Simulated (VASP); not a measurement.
Method: PBE GGA, VASP's PBE PAW potentials (set 64) (plane waves; VASP 6.6.1).

A VASP calculation is set up with these files.

### INCAR
```
! general
SYSTEM =TiN
PREC   =Accurate
ENCUT  =520
LREAL  =.FALSE.
LASPH  =.TRUE.

! electronic loop
EDIFF  =1E-6
NELM   =100
ALGO   =Normal
LMAXMIX=4

! smearing
ISMEAR =1
SIGMA  =0.1

! functional
GGA    =PE

! ions
ISIF   =2

! output
LWAVE  =.FALSE.
LCHARG =.FALSE.
```

### KPOINTS
```
Automatic mesh
0
Gamma
1 1 1
0 0 0
```

POSCAR:
```
TiN
1
    0.0000000000     2.1624000000     2.1624000000
    2.1624000000     0.0000000000     2.1624000000
    2.1624000000     2.1624000000     0.0000000000
Ti N
1 1
Direct
  0.0000000000   0.0000000000   0.0000000000
  0.5000000000   0.5000000000   0.5000000000
```

POTCAR, in this order: Ti_sv N (PBE.64 set). Program: vasp_std.

The resulting files:

**OSZICAR**
```
       N       E                     dE             d eps       ncg     rms          rms(c)
DAV:   1     0.172488177899E+03    0.17249E+03   -0.87868E+03    24   0.161E+03
DAV:   2    -0.652246093018E+00   -0.17314E+03   -0.16452E+03    24   0.422E+02
DAV:   3    -0.133410493234E+02   -0.12689E+02   -0.12523E+02    32   0.112E+02
DAV:   4    -0.134841568347E+02   -0.14311E+00   -0.13454E+00    32   0.130E+01
DAV:   5    -0.134979743034E+02   -0.13817E-01   -0.13808E-01    40   0.268E+00    0.185E+01
DAV:   6    -0.115862883952E+02    0.19117E+01   -0.45573E+01    24   0.682E+01    0.365E+01
DAV:   7    -0.607243564447E+01    0.55139E+01   -0.72689E+01    24   0.541E+01    0.124E+01
DAV:   8    -0.262693195768E+01    0.34455E+01   -0.17466E+00    24   0.163E+01    0.100E+01
DAV:   9    -0.766267460125E+01   -0.50357E+01   -0.55360E+00    24   0.253E+01    0.339E+01
DAV:  10    -0.120152212629E+01    0.64612E+01   -0.21138E+01    24   0.188E+01    0.843E+00
DAV:  11    -0.334123216315E+01   -0.21397E+01   -0.59867E-01    24   0.995E+00    0.257E+01
DAV:  12    -0.370049766179E+01   -0.35927E+00   -0.35061E-02    32   0.201E+00    0.259E+01
DAV:  13    -0.399768821163E+01   -0.29719E+00   -0.57617E-03    24   0.806E-01    0.260E+01
DAV:  14    -0.689343954154E+00    0.33083E+01   -0.64761E-01    24   0.831E+00    0.193E+00
DAV:  15    -0.736384574638E+00   -0.47041E-01   -0.75591E-02    32   0.287E+00    0.725E+00
DAV:  16    -0.118952690982E+01   -0.45314E+00   -0.44614E-02    32   0.233E+00    0.261E+01
DAV:  17    -0.115138999792E+01    0.38137E-01   -0.16283E-01    24   0.366E+00    0.921E+00
DAV:  18    -0.730354418292E+00    0.42104E+00   -0.80482E-02    24   0.257E+00    0.628E+00
DAV:  19    -0.713035853964E+00    0.17319E-01   -0.65302E-03    24   0.732E-01    0.370E+00
DAV:  20    -0.705761592085E+00    0.72743E-02   -0.83803E-04    32   0.261E-01    0.234E-01
DAV:  21    -0.705922510968E+00   -0.16092E-03   -0.91744E-04    24   0.389E-01    0.651E-01
DAV:  22    -0.706926371393E+00   -0.10039E-02   -0.41029E-04    24   0.260E-01    0.164E+00
DAV:  23    -0.705867366560E+00    0.10590E-02   -0.24281E-04    24   0.110E-01    0.797E-01
DAV:  24    -0.709480547723E+00   -0.36132E-02   -0.35355E-04    24   0.186E-01    0.283E+00
DAV:  25    -0.716048957248E+00   -0.65684E-02   -0.14558E-03    24   0.368E-01    0.427E+00
DAV:  26    -0.731319154934E+00   -0.15270E-01   -0.37596E-03    24   0.583E-01    0.746E+00
DAV:  27    -0.770739708439E+00   -0.39421E-01   -0.96234E-03    24   0.961E-01    0.900E+00
DAV:  28    -0.759429583183E+00    0.11310E-01   -0.14471E-02    24   0.117E+00    0.109E+01
DAV:  29    -0.810807984528E+00   -0.51378E-01   -0.17662E-02    24   0.133E+00    0.997E+00
DAV:  30    -0.726764840399E+00    0.84043E-01   -0.15236E-02    24   0.122E+00    0.691E+00
DAV:  31    -0.746967331678E+00   -0.20202E-01   -0.68185E-03    24   0.835E-01    0.770E+00
DAV:  32    -0.731911102220E+00    0.15056E-01   -0.74837E-03    24   0.891E-01    0.762E+00
DAV:  33    -0.744190151463E+00   -0.12279E-01   -0.69541E-03    24   0.856E-01    0.752E+00
DAV:  34    -0.729017784254E+00    0.15172E-01   -0.70505E-03    24   0.858E-01    0.718E+00
DAV:  35    -0.736719612353E+00   -0.77018E-02   -0.58332E-03    24   0.791E-01    0.691E+00
DAV:  36    -0.723712478250E+00    0.13007E-01   -0.54957E-03    24   0.772E-01    0.631E+00
DAV:  37    -0.726553799427E+00   -0.28413E-02   -0.41627E-03    24   0.678E-01    0.586E+00
DAV:  38    -0.718062098109E+00    0.84917E-02   -0.36634E-03    24   0.638E-01    0.521E+00
DAV:  39    -0.718133358900E+00   -0.71261E-04   -0.26667E-03    24   0.549E-01    0.467E+00
DAV:  40    -0.713427434392E+00    0.47059E-02   -0.22049E-03    24   0.501E-01    0.410E+00
DAV:  41    -0.712450468396E+00    0.97697E-03   -0.15669E-03    24   0.425E-01    0.353E+00
DAV:  42    -0.709910329699E+00    0.25401E-02   -0.12026E-03    24   0.374E-01    0.303E+00
DAV:  43    -0.708868562503E+00    0.10418E-02   -0.81032E-04    24   0.309E-01    0.249E+00
DAV:  44    -0.707635573886E+00    0.12330E-02   -0.56973E-04    24   0.260E-01    0.207E+00
DAV:  45    -0.706918898519E+00    0.71668E-03   -0.35906E-04    24   0.208E-01    0.161E+00
DAV:  46    -0.706389348843E+00    0.52955E-03   -0.22718E-04    24   0.166E-01    0.128E+00
DAV:  47    -0.706035495334E+00    0.35385E-03   -0.13156E-04    24   0.127E-01    0.937E-01
DAV:  48    -0.705845273864E+00    0.19022E-03   -0.74227E-05    24   0.962E-02    0.717E-01
DAV:  49    -0.705713081286E+00    0.13219E-03   -0.39088E-05    24   0.702E-02    0.490E-01
DAV:  50    -0.705656790462E+00    0.56291E-04   -0.19446E-05    24   0.499E-02    0.356E-01
DAV:  51    -0.705609566534E+00    0.47224E-04   -0.76155E-06    24   0.336E-02    0.178E-01
DAV:  52    -0.705600459805E+00    0.91067E-05   -0.21711E-06    24   0.195E-02    0.108E-01
DAV:  53    -0.705595579258E+00    0.48805E-05   -0.55534E-07    12   0.971E-03    0.448E-02
DAV:  54    -0.705594973863E+00    0.60540E-06   -0.13439E-07    12   0.601E-03
   1 F= -.70559497E+00 E0= -.66083748E+00  d E =-.134272E+00
```

### OUTCAR
```
------------------------ aborting loop because EDIFF is reached ----------------------------------------
  FORCE on cell =-STRESS in cart. coord.  units (eV):
  Direction    XX          YY          ZZ          XY          YZ          ZX
  --------------------------------------------------------------------------------------
  Total       15.0530620     15.0530620     15.0530620      0.0000000      0.0000000     -0.0000000
  in kB     1192.6069614   1192.6069614   1192.6069614      0.0000000      0.0000000     -0.0000000
  external PRESSURE =    1192.6069614 kB  Pullay stress =       0.0000000 kB
  volume of cell :       20.22
      direct lattice vectors                 reciprocal lattice vectors
     0.000000000  2.162400000  2.162400000    -0.231224565  0.231224565  0.231224565
     2.162400000  0.000000000  2.162400000     0.231224565 -0.231224565  0.231224565
     2.162400000  2.162400000  0.000000000     0.231224565  0.231224565 -0.231224565
 POSITION                                       TOTAL-FORCE (eV/Angst)
 -----------------------------------------------------------------------------------
      0.00000      0.00000      0.00000         0.000000      0.000000     -0.000000
      2.16240      2.16240      2.16240        -0.000000     -0.000000      0.000000
 -----------------------------------------------------------------------------------
    total drift:                                0.000000     -0.000000     -0.000000
  FREE ENERGIE OF THE ION-ELECTRON SYSTEM (eV)
  ---------------------------------------------------
  free  energy   TOTEN  =        -0.7055949739 eV

  energy  without entropy=       -0.5713225016  energy(sigma->0) =       -0.66083748
```
(Selected blocks of OUTCAR.)

File OUTCAR:
```
 val. band max:       10.4644598020   @ k =   0.0000   0.0000   0.0000

 cond. band min:      10.5149162050   @ k =   0.0000   0.0000   0.0000


 Fermi energy:        10.5007193010

 k-point     1 :       0.0000    0.0000    0.0000
  band No.  band energies     occupation
      1     -46.4705      2.00000
      2     -22.5416      2.00000
      3     -22.5416      2.00000
      4     -22.5416      2.00000
      5      -4.7760      2.00000
      6      10.4645      1.57129
      7      10.4645      1.57128
      8      10.4645      1.57127
      9      10.5149      0.76238
     10      10.5149      0.76193
     11      10.5149      0.76186
     12      11.8510     -0.00000
```

The compound is TiN in the rock salt structure. The cell was not relaxed at this level. The k-mesh is coarse (spacing up to 2.52 per Å, 2π included), so the numbers may not be converged in it. The run is one of a series of settings (KPOINTS 1×1×1 Γ-centred mesh against the base run), some of them coarse on purpose. The electron count is odd and the run is not spin-polarised, which forces a metal.
